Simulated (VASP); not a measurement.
# Ti2TeS (P-6m2) in VASP: notebook

One crystal, Ti2TeS, is run at these levels: PBE; tasks: relaxation of cell and atoms.

Program: VASP 6.6.1. These are calculated values, not measurements. Logs are shortened: lines on timing, memory, paths and dates and some standing lists are left out, and cuts for length are marked.

## Step 1: The crystal as given

It takes space group P-6m2 (No. 187, hexagonal). Conventional cell: a = 3.235 Å, b = 3.235 Å, c = 8.793 Å, α = 90.00°, β = 90.00°, γ = 120.00°. Ti (site symmetry 3m) has 3 Te at 2.51 Å and 1 S at 2.73 Å as nearest neighbours. Around Te (site symmetry -6m2) lie 6 Ti at 2.51 Å. S (site symmetry -6m2) has 2 Ti at 2.73 Å as nearest neighbours.

The cell was built by a generator and needn't be a form met in nature.

## Step 2: Relaxation of cell and atoms, PBE

INCAR reads:

```
SYSTEM = Ti2TeS
PREC = Normal
ENCUT = 520
EDIFF = 1E-4
ISMEAR = 0
SIGMA = 0.15
LREAL = .FALSE.
LASPH = .TRUE.
NELM = 60
ALGO = Fast
ISIF = 3
LWAVE = .FALSE.
LCHARG = .FALSE.
GGA = PE
IBRION = 2
NSW = 24
EDIFFG = -0.08
```

KPOINTS reads:

```
Automatic mesh
0
G
  5 5 2
  0 0 0
```

POSCAR reads:

```
Ti2TeS
1.0
    3.2349383900      0.0000000000      0.0000000000
   -1.6174691900      2.8015388200      0.0000000000
    0.0000000000      0.0000000000      8.7926380200
Ti Te S
2 1 1
Direct
    0.6666666700      0.3333333300      0.3100000000
    0.6666666700      0.3333333300      0.6900000000
    0.0000000000      0.0000000000      0.5000000000
    0.6666666700      0.3333333300      0.0000000000
```

Potentials or basis: VASP PAW PBE potentials, release 64 (Ti_sv, Te, S).

Command:

```console
cat potpaw_PBE.64/Ti_sv/POTCAR potpaw_PBE.64/Te/POTCAR potpaw_PBE.64/S/POTCAR > POTCAR
mpirun -np 1 vasp_std > vasp.out
```

OUTCAR:

```text
SYSTEM = Ti2TeS
   PREC = Normal
   ENCUT = 520
   EDIFF = 1E-4
   ISMEAR = 0
   LREAL = .FALSE.
   LASPH = .TRUE.
   NELM = 60
   ISIF = 3
   GGA = PE
   IBRION = 2
   NSW = 24
   EDIFFG = -0.08

 ion  position               nearest neighbor table
   1  0.667  0.333  0.310-   3 2.51   3 2.51   3 2.51   4 2.73
   2  0.667  0.333  0.690-   3 2.51   3 2.51   3 2.51   4 2.73
   3  0.000  0.000  0.500-   1 2.51   2 2.51   1 2.51   2 2.51   1 2.51   2 2.51
   4  0.667  0.333  0.000-   1 2.73   2 2.73

  LATTYP: Found a hexagonal cell.
 ALAT       =     3.2349383900
 C/A-ratio  =     2.7180233315

  Lattice vectors:

 A1 = (   3.2349383900,   0.0000000000,   0.0000000000)
 A2 = (  -1.6174691900,   2.8015388200,   0.0000000000)
 A3 = (   0.0000000000,   0.0000000000,   8.7926380200)

Analysis of symmetry for initial positions (statically):
=====================================================================
 Subroutine PRICEL returns:
 Original cell was already a primitive cell.

 Routine SETGRP: Setting up the symmetry group for a
 hexagonal supercell.

 Subroutine GETGRP returns: Found 12 space group operations
 (whereof 12 operations were pure point group operations)
 out of a pool of 24 trial point group operations.

The static configuration has the point symmetry D_3h.

Analysis of symmetry for dynamics (positions and initial velocities):
=====================================================================
 Subroutine PRICEL returns:
 Original cell was already a primitive cell.

 Routine SETGRP: Setting up the symmetry group for a
 hexagonal supercell.

 Subroutine GETGRP returns: Found 12 space group operations
 (whereof 12 operations were pure point group operations)
 out of a pool of 24 trial point group operations.

The dynamic configuration has the point symmetry D_3h.

 Subroutine INISYM returns: Found 12 space group operations
 (whereof 12 operations are pure point group operations),
 and found     1 'primitive' translations

----------------------------------------------------------------------------------------

                                     Primitive cell

  volume of cell :      79.6860

  direct lattice vectors                    reciprocal lattice vectors
     3.234938390  0.000000000  0.000000000     0.309124898  0.178473343  0.000000000
    -1.617469190  2.801538820  0.000000000     0.000000000  0.356946687  0.000000000
     0.000000000  0.000000000  8.792638020     0.000000000  0.000000000  0.113731510

  length of vectors
     3.234938390  3.234938383  8.792638020     0.356946686  0.356946687  0.113731510

  position of ions in fractional coordinates (direct lattice)
     0.666666670  0.333333330  0.310000000
     0.666666670  0.333333330  0.690000000
     0.000000000  0.000000000  0.500000000
     0.666666670  0.333333330  0.000000000

  ion indices of the primitive-cell ions
   primitive index   ion index
                 1           1
                 2           2
                 3           3
                 4           4

----------------------------------------------------------------------------------------

 KPOINTS: Automatic mesh

Automatic generation of k-mesh.
 Grid dimensions read from file:
 generate k-points for:    5    5    2

 Generating k-lattice:

  Cartesian coordinates                     Fractional coordinates (reciprocal lattice)
     0.061824980  0.035694669  0.000000000     0.200000000  0.000000000  0.000000000
     0.000000000  0.071389337  0.000000000     0.000000000  0.200000000  0.000000000
     0.000000000  0.000000000  0.056865755     0.000000000  0.000000000  0.500000000

  Length of vectors
     0.071389337  0.071389337  0.056865755

  Shift w.r.t. Gamma in fractional coordinates (k-lattice)
     0.000000000  0.000000000  0.000000000

 Subroutine IBZKPT returns following result:
 ===========================================

 Found     10 irreducible k-points:

 Following reciprocal coordinates:
            Coordinates               Weight
  0.000000  0.000000  0.000000      1.000000
  0.200000  0.000000  0.000000      6.000000
  0.400000  0.000000  0.000000      6.000000
  0.200000  0.200000  0.000000      6.000000
  0.400000  0.200000  0.000000      6.000000
  0.000000  0.000000  0.500000      1.000000
  0.200000  0.000000  0.500000      6.000000
  0.400000  0.000000  0.500000      6.000000
  0.200000  0.200000  0.500000      6.000000
  0.400000  0.200000  0.500000      6.000000
   k-points           NKPTS =     10   k-points in BZ     NKDIM =     10   number of bands    NBANDS=     22
   number of dos      NEDOS =    301   number of ions     NIONS =      4
   total plane-waves  NPLWV =  16200
   dimension x,y,z NGX =    18 NGY =   18 NGZ =   50
   dimension x,y,z NGXF=    36 NGYF=   36 NGZF=  100
   ions per type =               2   1   1
   NGX,Y,Z   is equivalent  to a cutoff of   9.25,  9.25,  9.45 a.u.
   NGXF,Y,Z  is equivalent  to a cutoff of  18.50, 18.50, 18.91 a.u.
 SYSTEM =  Ti2TeS
   PREC   = normal    normal or accurate (medium, high low for compatibility)
   ISTART =      0    job   : 0-new  1-cont  2-samecut
   ICHARG =      2    charge: 1-file 2-atom 10-const
   ISPIN  =      1    spin polarized calculation?
   LNONCOLLINEAR =      F non collinear calculations
   LSORBIT =      F    spin-orbit coupling
   LASPH  =      T    aspherical Exc in radial PAW
   ENCUT  =  520.0 eV  38.22 Ry    6.18 a.u.   6.01  6.01 16.35*2*pi/ulx,y,z
   NELM   =     60;   NELMIN=  2; NELMDL= -5     # of ELM steps
   EDIFF  = 0.1E-03   stopping-criterion for ELM
   LREAL  =      F    real-space projection
   EDIFFG = -.8E-01   stopping-criterion for IOM
   NSW    =     24    number of steps for IOM
   IBRION =      2    ionic relax: 0-MD 1-quasi-New 2-CG
   NFREE  =      1    steps in history (QN), initial steepest desc. (CG)
   ISIF   =      3    stress and relaxation
   ISYM   =      2    0-nonsym 1-usesym 2-fastsym
   POTIM  = 0.5000    time-step for ionic-motion
   TEBEG  =    0.0;   TEEND  =   0.0 temperature during run
   PSTRESS=    0.0 pullay stress
   NELECT =      36.0000    total number of electrons
   NUPDOWN=      -1.0000    fix difference up-down
   EMIN   =  10.00;   EMAX   =-10.00  energy-range for DOS
   EFERMI =   0.00;   METHOD = LEGACY
   ISMEAR =     0;   SIGMA  =   0.15  broadening in eV -4-tet -1-fermi 0-gaus
   EFERMI_NEDOS =   21; number of points for ismear=-14 and -15
   IALGO  =     68    algorithm
   IMIX   =      4    mixing-type and parameters
     AMIX     =   0.40;   BMIX     =  1.00
     AMIX_MAG =   1.60;   BMIX_MAG =  1.00
  volume/ion in A,a.u.               =      19.92       134.44
  Fermi-wavevector in a.u.,A,eV,Ry     =   1.256170  2.373817 21.469487  1.577963
  Thomas-Fermi vector in A             =   2.389891
   LORBIT       =      0    0 simple, 1 ext, 2 COOP (PROOUT), +10 PAW based schemes
   GGA     = PE    functional components
   LHFCALC =     F    Hartree Fock is set to
   AEXX    =    0.0000 exact exchange contribution
   IVDW    =     0    specifies the selected vdW correction
   LEPSILON=     F    determine dielectric tensor
   LRPA    =     F    only Hartree local field effects (RPA)
 conjugate gradient relaxation of ions
 non-spin polarized calculation
 RMM-DIIS sequential band-by-band and
 Gauss-broadening in eV      SIGMA  =   0.15
  energy-cutoff  :      520.00
  volume of cell :       79.69
 maximum number of plane-waves:      2168
   NGX = 13   NGY = 13   NGZ = 33

--------------------------------------- Ionic step        1  -------------------------------------------

 number of electron      35.9999997 magnetization

 Free energy of the ion-electron system (eV)
  ---------------------------------------------------
  ext. energy  EPLUGINS =         0.00000000
  ---------------------------------------------------
  free energy    TOTEN  =       -21.37043749 eV

  energy without entropy =      -21.31081117  energy(sigma->0) =      -21.34062433

------------------------ aborting loop because EDIFF is reached ----------------------------------------

  FORCE on cell =-STRESS in cart. coord.  units (eV):
  Direction    XX          YY          ZZ          XY          YZ          ZX
  --------------------------------------------------------------------------------------
  -------------------------------------------------------------------------------------
  Total        9.9970531      9.9970531      2.4939594      0.0000000      0.0000000      0.0000000
  in kB      201.0021617    201.0021609     50.1439006      0.0000004      0.0000000      0.0000000
  external PRESSURE =     150.7160744 kB  Pullay stress =       0.0000000 kB
[... 95 lines left out ...]
  FREE ENERGIE OF THE ION-ELECTRON SYSTEM (eV)
  ---------------------------------------------------
  free  energy   TOTEN  =       -23.1864536888 eV

  energy  without entropy=      -23.1295574879  energy(sigma->0) =      -23.15800559

 E-fermi :   6.4958     XC(G=0): -10.0013

 val. band max:        6.3919963716   @ k =   0.2000   0.2000   0.0000
 cond. band min:       6.4986460055   @ k =   0.2000   0.2000   0.5000
 fundamental gap:      0.1066496340
 Fermi energy:         6.4958122523

 k-point     1 :       0.0000    0.0000    0.0000
  band No.  band energies     occupation
      1     -50.8253      2.00000
      2     -50.8236      2.00000
      3     -27.1662      2.00000
      4     -27.1290      2.00000
      5     -27.0637      2.00000
      6     -27.0637      2.00000
[... 224 lines left out ...]
      6     -27.1131      2.00000
[... 14 lines left out ...]
     21       7.9650      0.00000
     22       8.1199      0.00000

[... ionic steps 4 to 16 ...]

--------------------------------------- Ionic step       17  -------------------------------------------

 number of electron      35.9999985 magnetization

------------------------ aborting loop because EDIFF is reached ----------------------------------------

  FORCE on cell =-STRESS in cart. coord.  units (eV):
  Direction    XX          YY          ZZ          XY          YZ          ZX
  --------------------------------------------------------------------------------------
  -------------------------------------------------------------------------------------
  Total       -0.1284417     -0.1284417      0.4207671     -0.0000000      0.0000000      0.0000000
  in kB       -2.2465511     -2.2465510      7.3595663     -0.0000000      0.0000000      0.0000000
  external PRESSURE =       0.9554881 kB  Pullay stress =       0.0000000 kB
[... 61 lines left out ...]
  energy  without entropy=      -24.2429637715  energy(sigma->0) =      -24.27455935

--------------------------------------- Ionic step       19  -------------------------------------------

 number of electron      36.0000002 magnetization

 Free energy of the ion-electron system (eV)
  ---------------------------------------------------
  ext. energy  EPLUGINS =         0.00000000
  ---------------------------------------------------
  free energy    TOTEN  =       -24.30658621 eV

  energy without entropy =      -24.24359240  energy(sigma->0) =      -24.27508931

 E-fermi :   6.4818     XC(G=0):  -9.9913

 val. band max:        6.4740813893   @ k =   0.2000   0.2000   0.0000
 cond. band min:       6.4983079392   @ k =   0.2000   0.2000   0.5000
 fundamental gap:      0.0242265499
 Fermi energy:         6.4818194699

 k-point     1 :       0.0000    0.0000    0.0000
  band No.  band energies     occupation
      1     -50.8409      2.00000
      2     -50.8394      2.00000
      3     -27.1801      2.00000
      4     -27.1463      2.00000
      5     -27.0800      2.00000
      6     -27.0800      2.00000
[... 270 lines left out ...]
  FREE ENERGIE OF THE ION-ELECTRON SYSTEM (eV)
  ---------------------------------------------------
  free  energy   TOTEN  =       -24.3065862134 eV

  energy  without entropy=      -24.2435924017  energy(sigma->0) =      -24.27508931

 reached required accuracy - stopping structural energy minimisation
```

It took 2.4 min on 1 thread of AMD EPYC 9R14 (Zen 4), shared host; peak memory 0.13 GiB.

Results:

| Item | Value |
| --- | --- |
| Free energy | -24.3066 eV |
| Relaxed volume | 22.86 Å³/atom |
| Relaxed cell | a = 3.604 Å, b = 3.604 Å, c = 8.129 Å, α = 90.00°, β = 90.00°, γ = 120.00° |
| Space group after relaxing (to 0.05 Å) | P-6m2 (No. 187) |
| Energy gained by relaxing | 734.0 meV/atom |
| Ionic steps | 19 |
| Pressure after relaxing | -0.2 GPa |
| Largest force after relaxing | 0.076 eV/Å |
| Band gap on the k mesh | none (metal or under the smearing width) |

Forces in eV/Å, atoms in the order of the input:
```
Ti   0.000  0.000  0.076
Ti   0.000  0.000 -0.076
Te   0.000  0.000  0.000
S    0.000  0.000  0.000
```

Stress tensor (GPa, compression positive):
```
-0.41  0.00  0.00
 0.00 -0.41  0.00
 0.00  0.00  0.25
```

The path:
| step | energy change (eV) | largest force (eV/Å) | pressure (GPa) | volume (Å³) |
| --- | --- | --- | --- | --- |
| 1 | 0.0000 | 5.1241 | 15.07 | 79.69 |
| 2 | -1.8135 | 1.3765 | -10.27 | 103.07 |
| 3 | -1.8160 | 1.5872 | -8.93 | 100.20 |
| 4 | -1.6397 | 5.8488 | 8.97 | 93.75 |
| 5 | -2.8714 | 0.0801 | -2.92 | 96.97 |
| 6 | -2.8755 | 0.2706 | -3.34 | 96.86 |
| 7 | -2.8764 | 0.3275 | -3.21 | 96.78 |
| 8 | -2.9307 | 0.2784 | 0.99 | 91.13 |
| 9 | -2.9328 | 0.1218 | -0.53 | 92.27 |
| 10 | -2.9331 | 0.1530 | -0.52 | 92.07 |
| 11 | -2.9327 | 0.2301 | -0.15 | 91.60 |
| 12 | -2.9331 | 0.1677 | -0.21 | 91.82 |
| 13 | -2.9332 | 0.1749 | -0.21 | 91.92 |
| 14 | -2.9343 | 0.0114 | 0.01 | 91.55 |
| 15 | -2.9346 | 0.0750 | -0.02 | 91.62 |
| 16 | -2.9345 | 0.0077 | 0.08 | 91.58 |
| 17 | -2.9346 | 0.0435 | 0.10 | 91.60 |
| 18 | -2.9357 | 0.0214 | 0.06 | 91.51 |
| 19 | -2.9361 | 0.0756 | -0.19 | 91.44 |

Final structure:
```
Ti Te S
1.0
     3.60389    0.00000    0.00000
    -1.80194    3.12106    0.00000
     0.00000    0.00000    8.12939
Ti Te S
2 1 1
Direct
  0.66667 0.33333 0.27421
  0.66667 0.33333 0.72579
  0.00000 0.00000 0.50000
  0.66667 0.33333 0.00000
```

Caveat: the k mesh is coarse (spacing up to 0.45 Å⁻¹), so the values aren't converged; the relaxation stopped at a loose force limit of 0.08 eV/Å, so its end isn't a converged minimum. Spin-orbit coupling is left out, which matters for the levels of Te.

(Part 1 of 2 ends here.)
